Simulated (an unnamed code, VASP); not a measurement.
# Cross-check of ZrS2 between VASP and the unnamed code

Aim: how closely do two programs agree when they are given the same cell, functional and k mesh? The structure shown is the start of the unnamed-code relaxation below; VASP solves that cell, so the two are compared at the walk's first step.

Calculated with the unnamed code; plane waves, with VASP 6.6.1 beside it; LDA.

### Step 1. Starting point

The cell holds 3 atoms: 1 Zr and 2 S. Cell: a = 4.083 Å, b = 4.083 Å, c = 30.437 Å, α = 90.0°, β = 90.0°, γ = 120.0°. Vacuum lies along c. The height across the vacuum is the one that the program set for its solve, not the one typed.

### Step 2. The unnamed code: relaxation, LDA

The unnamed code runs on its default PAW (the set named soft_2) files.

The two programs are compared at the cell with which this relaxation starts, whose forces are those of its first step.

input.yaml

```yaml
crystal:
  lattice:
    - [4.0833875, 0.0, 0.0]
    - [-2.04169375, 3.5363173085, 0.0]
    - [0.0, 0.0, 18.0]
  atoms:
    - { symbol: Zr, position: [0.0, 0.0, 0.5] }
    - { symbol: S, position: [0.3333333333, 0.6666666667, 0.5921797569] }
    - { symbol: S, position: [0.6666666667, 0.3333333333, 0.4078202431] }
  periodic: [true, true, false]
kpoints:
  mp_grid: { grid: [6, 6, 1] }
hamiltonian:
  xc: lda
scf:
  occupations: { method: fermi_dirac, width: 0.02 }
relax:
  f_tol: 0.01
  max_steps: 80
  cell: {}
```

Started as:

```
$ dft run input.yaml --threads 12 --pin off --max-ram 22118MiB --backend cpu --events-out ev --progress --plain --runs-dir out
```

Numbers of over 12 decimals in the logs are rounded to 6 here.

The log of the run:

```text
Warning: crystal.periodic: the lattice vector that does not repeat stood 0.000° off the slab's normal, 18.000 Å along it as the deck builds it. The run solves the slab on a vector along the normal, 30.437 Å long, with every atom where it was (on the deck's vector they left 14.68 Å outside them, and the widest stretch free of ions among them is 1.66 Å). A fractional position that the run reports is one of the run's ce [...]
crystal.periodic: the lattice vector that does not repeat stood 0.000° off the slab's normal, 18.000 Å along it as the deck builds it. The run solves the slab on a vector along the normal, 30.437 Å long, with every atom where it was (on the deck's vector they left 14.68 Å outside them, and the widest stretch free of ions among them is 1.66 Å). A fractional position that the run reports is one of the run's cell, which [...]
Engine: dft, aarch64-unknown-linux-gnu
Pseudopotentials: kind: paw
Pseudopotential: Zr, paw, valence charge 12, recommended cutoff 420 eV (normal), Zr.paw
Pseudopotential: S, paw, valence charge 6, recommended cutoff 420 eV (normal), S.paw
Functional definition: SPW92
  exchange = slater_x
  correlation = pw_c
Crystal: 3 atoms, lattice volume = 439.514 Å³
Basis set: ecut = 420 eV, 8585 PW (Γ)
Bands: 16, of which v1, the nominal top of the filled ones, is band 12 counted from 1 (11 counted from 0)
Symmetry: 12 space group operations
Space group: P-3m1 (ITA 164), of the structure as read, at distance tolerance 7.6e-5 Å
k-points: 7 of 36
Non-local potential: Zr, projectors of the file, l = 0: 3, l = 1: 2, l = 2: 2, l = 3: 2
Non-local potential: S, projectors of the file, l = 0: 2, l = 1: 2, l = 2: 2
PAW form: soft (Blöchl's): semilocal exchange-correlation on the pseudo side does not see the compensation charge
PAW frozen core: Zr, regenerated for the run's functional, and the local potential with it (the file was generated under x = pbe(κ = 0.804, μ = 0.219515), c = pbe(β = 0.066725))
PAW frozen core: S, regenerated for the run's functional, and the local potential with it (the file was generated under x = pbe(κ = 0.804, μ = 0.219515), c = pbe(β = 0.066725))
PAW one-centre angular grid: Zr, 590 points (default); XC on 64 Gauss nodes
PAW one-centre angular grid: S, 110 points (default); XC on 64 Gauss nodes
Initial density: superposition of atomic densities (neutral atoms: chi_scale 0, normalization atom), corrected by the library's trained network
Initial wavefunctions: pseudopotential atomic-orbital guess
Functional: x = slater, c = lda
SCF iter   1: F=—  HF=-5818.756856 eV  |F-HF|=—  |Δ(HF+E_count)|=         —  Δρ=3.95e-3  dr2=2.04e-1  ethr=1.77e-3  ⟨swp⟩=12.9  Hψ=924  notcnv=0
[...]
iter 1 solved again at ethr=1.60e-4 eV; its pass at ethr=3.10e-3 eV (dr2=3.85e-2 eV) is discarded
SCF iter   1: F=—  HF=-5821.107888 eV  |F-HF|=—  |Δ(HF+E_count)|=         —  Δρ=2.89e-3  dr2=3.89e-2  ethr=1.60e-4  ⟨swp⟩=2.9  Hψ=1185  notcnv=0
preconditioner: auto → none  [insulator: Δε(μ)=0.795 eV  Ē_g=7.908 eV  σ=0.020 eV  W_gap=1.00  n_scr=16 (ndim 8)  ℏωp=8.1 eV  f_vac=0.771  D(μ)=0.00/eV (n_scr^D=0)  ε∞_Penn≈2.1]
SCF iter   2: F=—  HF=-5821.102065 eV  |F-HF|=—  |Δ(HF+E_count)|=   5.82e-3  Δρ=1.73e-3  dr2=2.93e-2  ethr=1.60e-4  ⟨swp⟩=3.3  Hψ=228  notcnv=0
SCF iter   3: F=—  HF=-5821.097980 eV  |F-HF|=—  |Δ(HF+E_count)|=   4.08e-3  Δρ=1.11e-3  dr2=9.11e-3  ethr=1.22e-4  ⟨swp⟩=3.0  Hψ=236  notcnv=0
SCF iter   4: F=—  HF=-5821.096620 eV  |F-HF|=—  |Δ(HF+E_count)|=   1.36e-3  Δρ=5.58e-4  dr2=1.74e-3  ethr=3.80e-5  ⟨swp⟩=2.4  Hψ=182  notcnv=0
SCF iter   5: F=—  HF=-5821.096275 eV  |F-HF|=—  |Δ(HF+E_count)|=   3.45e-4  Δρ=1.68e-4  dr2=1.40e-4  ethr=7.24e-6  ⟨swp⟩=2.7  Hψ=182  notcnv=0
SCF iter   6: F=—  HF=-5821.096350 eV  |F-HF|=—  |Δ(HF+E_count)|=   7.46e-5  Δρ=3.57e-5  dr2=6.69e-6  ethr=5.84e-7  ⟨swp⟩=2.7  Hψ=204  notcnv=0
SCF iter   7: F=-5821.096349 eV  HF=-5821.096349 eV  |F-HF|=1.59e-7  |Δ(HF+E_count)|=   6.37e-7  Δρ=9.19e-6  dr2=2.32e-7  ethr=1.25e-9  ⟨swp⟩=6.0  Hψ=690  notcnv=0
SCF 5 converged in 7 iterations: F = -5821.096349 eV  dr2 = 2.32e-7
relax step   5: F+E_penalty+E_count = -5821.09634917 eV  Δ(F+E_penalty+E_count) = -5.519e-2 eV  max|allowed force component| = 3.283e-1 eV/Å  Δτ_max = 0.1466 Å  P = +0.512 N/m  Ω = 335.054 Å³  energy of the carried Pulay correction = +1.391e-3 eV  fix = [c, alpha, beta]  reactions: c +0.000 N/m  (7 SCF iters, dr2 threshold 3.00e-7 eV, accepted)
[...]
relax step   6: F+E_penalty+E_count = -5821.11593831 eV  Δ(F+E_penalty+E_count) = -1.959e-2 eV  max|allowed force component| = 3.138e-2 eV/Å  Δτ_max = 0.0548 Å  P = -0.112 N/m  Ω = 345.014 Å³  energy of the carried Pulay correction = +1.242e-3 eV  fix = [c, alpha, beta]  reactions: c -0.000 N/m  (7 SCF iters, dr2 threshold 3.00e-7 eV, accepted)
[...]
relax step   7: F+E_penalty+E_count = -5821.11630589 eV  Δ(F+E_penalty+E_count) = -3.676e-4 eV  max|allowed force component| = 1.114e-3 eV/Å  Δτ_max = 0.0058 Å  P = -0.010 N/m  Ω = 343.746 Å³  energy of the carried Pulay correction = +1.261e-3 eV  fix = [c, alpha, beta]  reactions: c -0.000 N/m  (5 SCF iters, dr2 threshold 6.15e-8 eV, accepted)
[...]
relax step   8: F+E_penalty+E_count = -5821.11514766 eV  Δ(F+E_penalty+E_count) = +1.158e-3 eV  max|allowed force component| = 1.135e-3 eV/Å  Δτ_max = 0.0000 Å  P = -0.012 N/m  Ω = 343.746 Å³  fix = [c, alpha, beta]  reactions: c -0.000 N/m  stress off target by 1.20e-2 N/m on what of the cell is left free  SCF on the basis re-selected at this cell (its energy is not comparable with the rows above)  (7 SCF iters)
basis re-selected at this cell: Δ(F+E_penalty+E_count) = +1.158e-3 eV, ΔP = -0.002 N/m vs the last step (what re-selecting the basis moved, of the pressure what is left beyond the Pulay correction that the steps carried, after the strain that the cell walked since its last selection, with what the two solves' SCF thresholds leave and, on support functions, any second-order correction that the steps lacked; it is no measure of the basis error at this ecutwfc). The dense FFT grid was sized anew with the basis: this SCF ran on 25×25×216 points, the steps before it on 30×30×216, so part of this shift can come from that change (see relax.cell in the input reference). [rest of the remark cut]
SCF converged after 7 iterations
Free energy (F): -5821.115148 eV
Harris-Foulkes:  -5821.115148 eV  (|F-HF|=3.46e-11)
Internal energy: -5821.115148 eV  (E = F + TS)
E sigma→0 (E₀):  -5821.115148 eV
Fermi energy:    -6.017452 eV
--- Per-component energies (eV) ---
  E_band       = -487.957640
  E_kinetic    = 549.586062
  E_local      = -29962.406727  (includes V_loc(G=0)·N_el)
  E_nonlocal   = 140.914063
  E_hartree    = 14622.566020
  E_xc         = -354.131820
  E_vxc        = -367.498154  (∫ρ·V_xc dr)
  E_paw        = -3986.161961  (= ΣΔE_a)
  E_vpaw       = -93.684944  (= ΣTr[D̂ρ^β])
  E_aug_tail   = 0.000024  (compensation charges beyond the density's cutoff)
  E_ewald      = 13167.842395
  E_core_change = 0.676796  (= ΣΔE_core)
  E_smearing   = -0.000000  (= −TS)
  E_closure    = 0.000000  (closes the sum)
  Σ components = -5821.115148   (vs F -5821.115148, Δ=0.00e0)
--- Forces (eV/Å), atoms counted from 1 ---
  atom   1  Zr    -0.00000000    -0.00000000     0.00000000
  atom   2  S      0.00000000    -0.00000000     0.00113458
  atom   3  S     -0.00000000     0.00000000    -0.00113458
  max |Σ_I F_I| component: 1.85e-17 eV/Å
--- 2D stress c σ (N/m, compression-positive) ---
       -0.011968      -0.000000      -0.000000
        0.000000      -0.011968      -0.000000
       -0.000000      -0.000000      -0.000000
  P = ½ c Tr σ = -0.0120 N/m
--- Relaxed structure (7 steps of the walk, 7 accepted, 1 SCFs on fresh bases) ---
  F+E_penalty+E_count = -5821.11514766 eV   max|allowed force component| = 1.135e-3 eV/Å   (the final SCF, on the basis selected at the relaxed cell)
  cell:  # Å, volume = 343.7459 Å³
    - [3.611212, 0, 0]
    - [-1.805606, 3.127401, 0]
    - [0, 0, 30.4369424968]
  atoms:
    - { symbol: Zr, position: [0, 0, 0.295693] }
    - { symbol: S, position: [0.333333, 0.666667, 0.342909] }
    - { symbol: S, position: [0.666667, 0.333333, 0.248478] }
```

Run time: 4.7 s. Hardware: 12 threads of Arm Neoverse V2, shared host; peak memory 0.66 GiB.

The column dr2 measures how far the density is from self-consistency, as an energy; F and HF (Harris–Foulkes) agree once it is small.

### Step 3. VASP: single point, LDA, start cell

The same cell, functional (in two slightly different forms), mesh and smearing now go to VASP, with its own data sets.

Lines of VASP's logs that name or quote its potential files are left out.

INCAR

```
SYSTEM = ZrS2
PREC = Accurate
ENCUT = 400
EDIFF = 1E-06
NELM = 120
ISMEAR = -1
SIGMA = 0.02
LREAL = .FALSE.
ALGO = Normal
GGA = CA
NBANDS = 18
LASPH = .TRUE.
LORBIT = 11
LWAVE = .FALSE.
LCHARG = .FALSE.
ISIF = 2
LDIPOL = .TRUE.
IDIPOL = 3
DIPOL = 0.5 0.5 0.296
LVHAR = .TRUE.
GGA_COMPAT = .FALSE.
EFERMI = MIDGAP
NELMDL = -8
```

POSCAR

```
ZrS2
1.0
    4.0833880000      0.0000000000      0.0000000000
   -2.0416940000      3.5363170000      0.0000000000
    0.0000000000      0.0000000000     30.4369420000
Zr S
1 2
Direct
    0.0000000000      0.0000000000      0.2956933059
    0.3333333805      0.6666667609      0.3502071923
    0.6666666195      0.3333332391      0.2411794194
```

KPOINTS

```
Automatic mesh
0
Gamma
6 6 1
0 0 0
```

The projector-augmented-wave data sets are Zr_sv and S (LDA family, release 64).

Started as:

```
$ mpirun -np 1 vasp_std
```

The log of the run:

```text
[banner, memory and clock lines left out]
running    1 mpi-ranks, on    1 nodes
 distrk:  each k-point on    1 cores,    1 groups
 distr:  one band on    1 cores,    1 groups

 POSCAR found type information on POSCAR ZrS
 POSCAR found :  2 types and       3 ions
 LDA part: xc-table for (Slater(with rela. corr.)+CA(PZ))
 , standard interpolation
 POSCAR, INCAR and KPOINTS ok, starting setup
 FFT: planning ... GRIDC
 FFT: planning ... GRID_SOFT
 FFT: planning ... GRID
 WAVECAR not read
 entering main loop
       N       E                     dE             d eps       ncg     rms          rms(c)
DAV:   1     0.135705172927E+03    0.13571E+03   -0.85131E+03   332   0.757E+02
DAV:   2    -0.384277461718E+01   -0.13955E+03   -0.13726E+03   356   0.185E+02
DAV:   3    -0.240094639627E+02   -0.20167E+02   -0.20117E+02   438   0.631E+01
DAV:   4    -0.244329392049E+02   -0.42348E+00   -0.42129E+00   374   0.102E+01
DAV:   5    -0.244594080880E+02   -0.26469E-01   -0.26447E-01   432   0.163E+00
DAV:   6    -0.244596318345E+02   -0.22375E-03   -0.22368E-03   376   0.199E-01
DAV:   7    -0.244596388041E+02   -0.69696E-05   -0.69691E-05   392   0.277E-02
DAV:   8    -0.244596389263E+02   -0.12224E-06   -0.12206E-06   360   0.437E-03    0.943E+00
DAV:   9    -0.210363934471E+02    0.34232E+01   -0.12880E+01   298   0.162E+01    0.516E+00
DAV:  10    -0.209178863001E+02    0.11851E+00   -0.90375E-01   294   0.467E+00    0.294E+00
DAV:  11    -0.208772606733E+02    0.40626E-01   -0.37069E-01   310   0.312E+00    0.999E-01
DAV:  12    -0.208667997297E+02    0.10461E-01   -0.91009E-02   298   0.161E+00    0.510E-01
DAV:  13    -0.208682145176E+02   -0.14148E-02   -0.20913E-02   292   0.681E-01    0.371E-01
DAV:  14    -0.208661113771E+02    0.21031E-02   -0.11300E-02   288   0.522E-01    0.134E-01
[...]
DAV:  18    -0.208661390834E+02    0.51953E-05   -0.36848E-05   300   0.263E-02    0.112E-02
DAV:  19    -0.208661537254E+02   -0.14642E-04   -0.26544E-06   244   0.921E-03    0.720E-03
DAV:  20    -0.208661705634E+02   -0.16838E-04   -0.17265E-06   220   0.709E-03    0.142E-03
DAV:  21    -0.208661866984E+02   -0.16135E-04   -0.56717E-07   210   0.290E-03    0.463E-03
DAV:  22    -0.208661958010E+02   -0.91026E-05   -0.47444E-07   210   0.230E-03    0.627E-04
DAV:  23    -0.208661996785E+02   -0.38775E-05   -0.10630E-07   182   0.141E-03    0.182E-03
DAV:  24    -0.208662014596E+02   -0.17811E-05   -0.10130E-07   194   0.120E-03    0.371E-04
DAV:  25    -0.208662019028E+02   -0.44325E-06   -0.21116E-08   164   0.632E-04
   1 F= -.20866202E+02 E0= -.20866202E+02  d E =-.989347E-11
```

From OUTCAR (step 3):

```text
ion  position               nearest neighbor table
   1  0.000  0.000  0.296-   2 2.88   2 2.88   3 2.88   3 2.88   2 2.88   3 2.88
   2  0.333  0.667  0.350-   1 2.88   1 2.88   1 2.88
   3  0.667  0.333  0.241-   1 2.88   1 2.88   1 2.88

  LATTYP: Found a hexagonal cell.
 ALAT       =     4.0833880000
 C/A-ratio  =     7.4538451893

 Subroutine GETGRP returns: Found 12 space group operations
 (whereof  6 operations were pure point group operations)

The static configuration has the point symmetry C_3v.
 The point group associated with its full space group is D_3d.

 Found      7 irreducible k-points:

   k-points           NKPTS =      7   k-points in BZ     NKDIM =      7   number of bands    NBANDS=     18

   dimension x,y,z NGX =    28 NGY =   28 NGZ =  200
   dimension x,y,z NGXF=    56 NGYF=   56 NGZF=  400

   ENCUT  =  400.0 eV  29.40 Ry    5.42 a.u.   6.66  6.66 49.63*2*pi/ulx,y,z

   NELECT =      24.0000    total number of electrons

 k-points in reciprocal lattice and weights: Automatic mesh
   0.00000000  0.00000000  0.00000000       0.028
   0.16666667 -0.00000000  0.00000000       0.167
   0.33333333  0.00000000  0.00000000       0.167
   0.50000000  0.00000000  0.00000000       0.083
   0.16666667  0.16666667  0.00000000       0.167
   0.33333333  0.16666667  0.00000000       0.333
   0.33333333  0.33333333  0.00000000       0.056

 dipolmoment           0.000000      0.000000      0.000002 electrons x Angstroem

 average (electrostatic) potential at core
       1 -89.9284       2 -95.7285       3 -95.7285

 E-fermi :  -4.6659

 k-point     1 :       0.0000    0.0000    0.0000
  band No.  band energies     occupation
    ...
      8      -6.7800      2.00000
      9      -6.7800      2.00000
     10      -5.5585      2.00000
     11      -5.1328      2.00000
     12      -5.1328      2.00000
     13      -3.8137      0.00000
     14      -3.8137      0.00000
     15      -3.4227      0.00000
     16      -1.5629      0.00000
     17      -1.5629      0.00000
    ...

 k-point     2 :       0.1667   -0.0000    0.0000
  band No.  band energies     occupation
    ...
      8      -7.0640      2.00000
      9      -6.7044      2.00000
     10      -6.0727      2.00000
     11      -5.4830      2.00000
     12      -5.3964      2.00000
     13      -3.8459      0.00000
     14      -3.4188      0.00000
     15      -3.1056      0.00000
     16      -1.9278      0.00000
     17      -1.5954      0.00000
    ...

 k-point     3 :       0.3333    0.0000    0.0000
  band No.  band energies     occupation
    ...
      8      -7.2058      2.00000
      9      -6.7120      2.00000
     10      -6.6506      2.00000
     11      -5.7812      2.00000
     12      -5.7101      2.00000
     13      -4.0814      0.00000
     14      -3.0153      0.00000
     15      -2.8146      0.00000
     16      -1.5988      0.00000
     17      -1.4909      0.00000
    ...

  Total      -11.0286005    -11.0285959     -9.7440740     -0.0000000      0.0000000     -0.0000000
  in kB      -40.2029696    -40.2029527    -35.5204370     -0.0000000      0.0000000     -0.0000000
  external PRESSURE =     -38.6421198 kB  Pullay stress =       0.0000000 kB

  energy-cutoff  :      400.00
  volume of cell :      439.51
      direct lattice vectors                 reciprocal lattice vectors
     4.083388000  0.000000000  0.000000000     0.244894681  0.141390039  0.000000000
    -2.041694000  3.536317000  0.000000000     0.000000000  0.282780079  0.000000000
     0.000000000  0.000000000 30.436942000     0.000000000  0.000000000  0.032854812

 POSITION                                       TOTAL-FORCE (eV/Angst)
 -----------------------------------------------------------------------------------
      0.00000      0.00000      9.00000         0.000000      0.000000     -0.000000
      0.00000      2.35754     10.65924        -0.000000      0.000000     -2.925314
      2.04169      1.17877      7.34076         0.000000     -0.000000      2.925314
 -----------------------------------------------------------------------------------
    total drift:                                0.000000      0.000000      0.000059

  FREE ENERGIE OF THE ION-ELECTRON SYSTEM (eV)
  ---------------------------------------------------
  free  energy   TOTEN  =       -20.8662019028 eV

  energy  without entropy=      -20.8662019028  energy(sigma->0) =      -20.86620190

 vacuum level on the upper side and lower side of the slab         1.816         1.816

 total charge
# of ion       s       p       d       tot
------------------------------------------
    1        2.143   5.962   1.208   9.313
    2        1.352   2.254   0.000   3.606
    3        1.352   2.254   0.000   3.606
--------------------------------------------------
tot          4.846  10.470   1.208  16.524

[... 3 further parts left out ...]
```

The gap is read on the k-mesh alone, so it is an upper bound where the band edges lie off the mesh.

### Step 4. Comparison

Known differences besides the potentials themselves: the two LDA forms differ slightly; the unnamed code cuts the interaction across the vacuum, VASP repeats the sheet with a dipole correction (LDIPOL); the cutoff is 420 eV in the unnamed code and 400 eV in VASP; VASP's log shows a relativistic correction to its local exchange, the unnamed code's none. Total energies have different zeros and are not compared.

Forces (eV/Å; atoms numbered as in POSCAR):

| atom | unnamed code x, y, z | VASP x, y, z |
| --- | --- | --- |
| Zr1 | 0.000, 0.000, 0.000 | 0.000, 0.000, 0.000 |
| S2 | 0.000, 0.000, -2.933 | 0.000, 0.000, -2.925 |
| S3 | 0.000, 0.000, 2.933 | 0.000, 0.000, 2.925 |

The forces differ by 3.5 meV/Å r.m.s., which is 0.3 % of the r.m.s. force of 1.379 eV/Å (both taken over all components). Where the cell holds vacuum, a pressure given here is an average over it and none of the material.

### Step 5. Outcome

```
r.m.s. force difference (single point, LDA, start cell) : 0.25 % of the r.m.s. force
```

In words: The r.m.s. force difference is 0.25 % of the r.m.s. force (single point, LDA, start cell), within the 3 % picked in this series as the mark of a large difference. Such differences can come from data sets, numerical settings and the points named under the comparisons, not from the functional's error against experiment.

[Lines on the potential files, build, host, timing and source positions are cut from VASP's logs without a mark.]

[Logs are printed without paths, hosts, clocks, repeated set-up lines and the standing remarks that a program may print on its own settings, such as how far it seeks lower states.]

[Hosts, paths, dates, database ids (printed as entryN), source tags and the programs' standing remarks are cut or masked in the printed files.]

[VASP runs that did not converge can be left out without a line of their own.]
